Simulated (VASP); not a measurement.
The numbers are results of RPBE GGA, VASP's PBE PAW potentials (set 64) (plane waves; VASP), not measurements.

A VASP calculation is set up with these files.

File KPOINTS:
```
k-points along high-symmetry lines
15
Line-mode
Reciprocal
  0.000000   0.000000   0.000000 ! GAMMA
  0.500000   0.000000   0.500000 ! X

  0.500000   0.000000   0.500000 ! X
  0.625000   0.250000   0.625000 ! U

  0.375000   0.375000   0.750000 ! K
  0.000000   0.000000   0.000000 ! GAMMA

  0.000000   0.000000   0.000000 ! GAMMA
  0.500000   0.500000   0.500000 ! L

  0.500000   0.500000   0.500000 ! L
  0.500000   0.250000   0.750000 ! W

  0.500000   0.250000   0.750000 ! W
  0.500000   0.000000   0.500000 ! X
```

### POSCAR
```
Be2C
2.1797940
  0.0000000000   0.9999998577   0.9999998577
  0.9999998577   0.0000000000   0.9999998577
  0.9999998577   0.9999998577   0.0000000000
Be C
2 1
Cartesian
  0.4999999289   0.4999999289   0.4999999289
  1.4999997866   1.4999997866   1.4999997866
  1.9999997155   1.9999997155   1.9999997155
```

INCAR:
```
SYSTEM = Be2C
PREC = Accurate
ENCUT = 520
EDIFF = 1E-7
NELM = 100
ALGO = Normal
LREAL = .FALSE.
LASPH = .TRUE.
ISMEAR = 0
SIGMA = 0.05
GGA = RP
LWAVE = .FALSE.
LCHARG = .FALSE.
LORBIT = 11
ICHARG = 11
```

POTCAR, in this order: Be C (PBE.64 set). Program: vasp_std. Read from the step before: CHGCAR.

Output of the run:

**OSZICAR**
```
       N       E                     dE             d eps       ncg     rms          rms(c)
DAV:   1     0.713016961556E+01    0.71302E+01   -0.40751E+03  1440   0.909E+02
DAV:   2    -0.142814306997E+02   -0.21412E+02   -0.20261E+02  2256   0.121E+02
DAV:   3    -0.146230299062E+02   -0.34160E+00   -0.31742E+00  1744   0.157E+01
DAV:   4    -0.146248998309E+02   -0.18699E-02   -0.18699E-02  2312   0.117E+00
DAV:   5    -0.146249048992E+02   -0.50683E-05   -0.50683E-05  1768   0.305E-02
DAV:   6    -0.146249049558E+02   -0.56594E-07   -0.56593E-07  2320   0.257E-03
   1 F= -.14624905E+02 E0= -.14624905E+02  d E =-.740006E-13
```

OUTCAR:
```
 val. band max:        7.6266451213   @ k =   0.0000   0.0000   0.0000

 cond. band min:       8.7600733709   @ k =   0.5000   0.0000   0.5000



 k-point     1 :       0.0000    0.0000    0.0000
  band No.  band energies     occupation
      1      -7.3204      2.00000
      2       7.6266      2.00000
      3       7.6266      2.00000
      4       7.6266      2.00000
      5      11.7746      0.00000
      6      11.7746      0.00000
      7      11.7746      0.00000
      8      14.1235      0.00000

 k-point     2 :       0.0357    0.0000    0.0357
  band No.  band energies     occupation
      1      -7.2934      2.00000
      2       7.4818      2.00000
      3       7.4818      2.00000
      4       7.5280      2.00000
      5      11.7915      0.00000
      6      11.9461      0.00000
      7      11.9461      0.00000
      8      14.1873      0.00000

 k-point     3 :       0.0714    0.0000    0.0714
  band No.  band energies     occupation
      1      -7.2127      2.00000
      2       7.1086      2.00000
      3       7.1086      2.00000
      4       7.2498      2.00000
      5      11.8414      0.00000
      6      12.3982      0.00000
      7      12.3982      0.00000
      8      14.3239      0.00000

 k-point     4 :       0.1071    0.0000    0.1071
  band No.  band energies     occupation
      1      -7.0788      2.00000
      2       6.6159      2.00000
      3       6.6159      2.00000
      4       6.8332      2.00000
      5      11.9223      0.00000
      6      13.0199      0.00000
      7      13.0199      0.00000
      8      14.3596      0.00000

 k-point     5 :       0.1429    0.0000    0.1429
  band No.  band energies     occupation
      1      -6.8929      2.00000
      2       6.0820      2.00000
      3       6.0820      2.00000
      4       6.3202      2.00000
      5      12.0305      0.00000
      6      13.7301      0.00000
      7      13.7301      0.00000
      8      14.0529      0.00000
...
```

The density is held fixed in this step, so its total energy and stress have no physical meaning.

The compound is Be2C in the antifluorite structure. It was relaxed first.
